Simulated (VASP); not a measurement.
These are r2SCAN meta-GGA, VASP's PBE PAW potentials (set 64) (plane waves; VASP) values and carry that method's errors.

A VASP calculation is set up with these files.

KPOINTS:
```
Regular mesh
0
G
8 8 1
```

**POSCAR**
```
Si(111) slab
1
    3.8465067342     0.0000000000     0.0000000000
   -1.9232528663     3.3311727880     0.0000000000
    0.0000000000     0.0000000000    24.4462335784
Si
6
Direct
  0.6666670000   0.3333330000   0.3849924719
  0.0000000000   0.0000000000   0.3575393919
  0.3333330000   0.6666670000   0.5155331396
  0.6666670000   0.3333330000   0.4844668604
  0.0000000000   0.0000000000   0.6424606081
  0.3333330000   0.6666670000   0.6150075281
```

INCAR:
```
# general
SYSTEM =Si(111) slab
PREC   =Normal
ENCUT  =400
LREAL  =.FALSE.
LASPH  =.TRUE.

# electronic loop
EDIFF  =1E-6
NELM   =100
NELMIN =4
ALGO   =Normal
LMIXTAU=.TRUE.

# smearing
ISMEAR =1
SIGMA  =0.1

# functional
METAGGA=R2SCAN

# output
LWAVE  =.FALSE.
LCHARG =.FALSE.
LORBIT =11
LVHAR  =.TRUE.

# other
LDIPOL =.TRUE.
IDIPOL =3
DIPOL  =0.5 0.5 0.5
```

POTCAR, in this order: Si (PBE.64 set). Program: vasp_std. Read from the step before: WAVECAR.

The resulting files:

**OUTCAR**
```
 ion  position               nearest neighbor table
   1  0.667  0.333  0.385-   2 2.32   2 2.32   2 2.32   4 2.43
   2  0.000  0.000  0.358-   1 2.32   1 2.32   1 2.32
   3  0.333  0.667  0.516-   4 2.35   4 2.35   4 2.35   6 2.43
   4  0.667  0.333  0.484-   3 2.35   3 2.35   3 2.35   1 2.43
   5  0.000  0.000  0.642-   6 2.32   6 2.32   6 2.32
   6  0.333  0.667  0.615-   5 2.32   5 2.32   5 2.32   3 2.43
  LATTYP: Found a hexagonal cell.
 ALAT       =     3.8465067342
 C/A-ratio  =     6.3554376133
 Subroutine PRICEL returns:
 Original cell was already a primitive cell.
 Subroutine GETGRP returns: Found 12 space group operations
The static configuration has the point symmetry D_3d.
The dynamic configuration has the point symmetry D_3d.
 Subroutine INISYM returns: Found 12 space group operations
 Subroutine IBZKPT returns following result:
 Found     10 irreducible k-points:

 Following reciprocal coordinates:
            Coordinates               Weight
  0.000000  0.000000  0.000000      1.000000
  0.125000 -0.000000  0.000000      6.000000
  0.250000 -0.000000  0.000000      6.000000
  0.375000 -0.000000  0.000000      6.000000
  0.500000 -0.000000  0.000000      3.000000
  0.125000  0.125000  0.000000      6.000000
  0.250000  0.125000  0.000000     12.000000
  0.375000  0.125000  0.000000     12.000000
  0.250000  0.250000  0.000000      6.000000
  0.375000  0.250000  0.000000      6.000000
   k-points           NKPTS =     10   k-points in BZ     NKDIM =     10   number of bands    NBANDS=     16
   number of dos      NEDOS =    301   number of ions     NIONS =      6
   total plane-waves  NPLWV =  48000
   dimension x,y,z NGX =    20 NGY =   20 NGZ =  120
   dimension x,y,z NGXF=    40 NGYF=   40 NGZF=  240
   ions per type =               6
   PREC   = normal    normal or accurate (medium, high low for compatibility)
   ISTART =      1    job   : 0-new  1-cont  2-samecut
   ICHARG =      0    charge: 1-file 2-atom 10-const
   ISPIN  =      1    spin polarized calculation?
   LNONCOLLINEAR =      F non collinear calculations
   LSORBIT =      F    spin-orbit coupling
   INIWAV =      1    electr: 0-lowe 1-rand  2-diag
   ENCUT  =  400.0 eV  29.40 Ry    5.42 a.u.   6.27  6.27 39.87*2*pi/ulx,y,z
   NELM   =    100;   NELMIN=  4; NELMDL=  0     # of ELM steps
   EDIFF  = 0.1E-05   stopping-criterion for ELM
   LREAL  =      F    real-space projection
   NLSPLINE    = F    spline interpolate recip. space projectors
   LMAXMIX     =    2 max onsite mixed and CHGCAR
   VOSKOWN=      0    Vosko Wilk Nusair interpolation
   EDIFFG = 0.1E-04   stopping-criterion for IOM
   NSW    =      0    number of steps for IOM
   NBLOCK =      1;   KBLOCK =      1    inner block; outer block
   IBRION =     -1    ionic relax: 0-MD 1-quasi-New 2-CG
   NFREE  =      0    steps in history (QN), initial steepest desc. (CG)
   ISIF   =      2    stress and relaxation
   ISYM   =      2    0-nonsym 1-usesym 2-fastsym
   TEIN   =    0.0    initial temperature
   TEBEG  =    0.0;   TEEND  =   0.0 temperature during run
   SMASS  =  -3.00    Nose mass-parameter (am)
   PSTRESS=    0.0 pullay stress
   NELECT =      24.0000    total number of electrons
   EFERMI =   0.00;   METHOD = LEGACY
   ISMEAR =     1;   SIGMA  =   0.10  broadening in eV -4-tet -1-fermi 0-gaus
   IALGO  =     38    algorithm
   LDIAG  =      T    sub-space diagonalisation (order eigenvalues)
   IMIX   =      4    mixing-type and parameters
     AMIX     =   0.40;   BMIX     =  1.00
     AMIX_MAG =   1.60;   BMIX_MAG =  1.00
     AMIN     =   0.10
   METAGGA = R2SCAN    functional components
   VOSKOWN =     0    Vosko Wilk Nusair interpolation
   LHFCALC =     F    Hartree Fock is set to
   LHFONE  =     F    Hartree Fock one center treatment
...
```

File OSZICAR:
```
       N       E                     dE             d eps       ncg     rms          rms(c)
DAV:   1    -0.499586935301E+02   -0.49959E+02   -0.79992E-06   368   0.236E-02    0.296E-04
DAV:   2    -0.499586939644E+02   -0.43431E-06   -0.18055E-07   344   0.436E-03    0.162E-04
DAV:   3    -0.499586936136E+02    0.35084E-06   -0.98890E-08   232   0.312E-03    0.101E-04
DAV:   4    -0.499586939897E+02   -0.37614E-06   -0.10640E-07   224   0.320E-03
   1 F= -.49958694E+02 E0= -.49959789E+02  d E =0.328504E-02
```

**OUTCAR**
```
------------------------ aborting loop because EDIFF is reached ----------------------------------------
  FORCE on cell =-STRESS in cart. coord.  units (eV):
  Direction    XX          YY          ZZ          XY          YZ          ZX
  --------------------------------------------------------------------------------------
  Total       -0.2356227     -0.2356227     -0.3426923     -0.0000000      0.0000000      0.0000000
  in kB       -1.2051803     -1.2051805     -1.7528281     -0.0000002      0.0000000      0.0000000
  external PRESSURE =      -1.3877296 kB  Pullay stress =       0.0000000 kB
  volume of cell :      313.24
      direct lattice vectors                 reciprocal lattice vectors
     3.846506734  0.000000000  0.000000000     0.259976147  0.150097249  0.000000000
    -1.923252866  3.331172788  0.000000000     0.000000000  0.300194575  0.000000000
     0.000000000  0.000000000 24.446233578     0.000000000  0.000000000  0.040906097
 POSITION                                       TOTAL-FORCE (eV/Angst)
 -----------------------------------------------------------------------------------
      1.92326      1.11039      9.41162         0.000000      0.000000      0.029956
      0.00000      0.00000      8.74049         0.000000      0.000000      0.025795
     -0.00000      2.22078     12.60284        -0.000000     -0.000000     -0.008274
      1.92326      1.11039     11.84339         0.000000      0.000000      0.008274
      0.00000      0.00000     15.70574        -0.000000     -0.000000     -0.025795
     -0.00000      2.22078     15.03462         0.000000     -0.000000     -0.029956
 -----------------------------------------------------------------------------------
    total drift:                                0.000000      0.000000      0.000000
  FREE ENERGIE OF THE ION-ELECTRON SYSTEM (eV)
  ---------------------------------------------------
  free  energy   TOTEN  =       -49.9586939897 eV

  energy  without entropy=      -49.9619790257  energy(sigma->0) =      -49.95978900

 total charge

# of ion       s       p       d       tot
------------------------------------------
    1        0.753   0.937   0.000   1.691
    2        0.786   0.895   0.000   1.681
    3        0.765   0.927   0.000   1.692
    4        0.765   0.927   0.000   1.692
    5        0.786   0.895   0.000   1.681
    6        0.753   0.937   0.000   1.691
--------------------------------------------------
tot          4.609   5.519   0.000  10.129
```
(Selected blocks of OUTCAR.)

The cell is a thin slab with vacuum, built from Si (diamond): (111) face, kept as an unreconstructed 1×1 cell with bare dangling bonds and run without spin polarization. The real clean surface reconstructs, so this is a model surface.
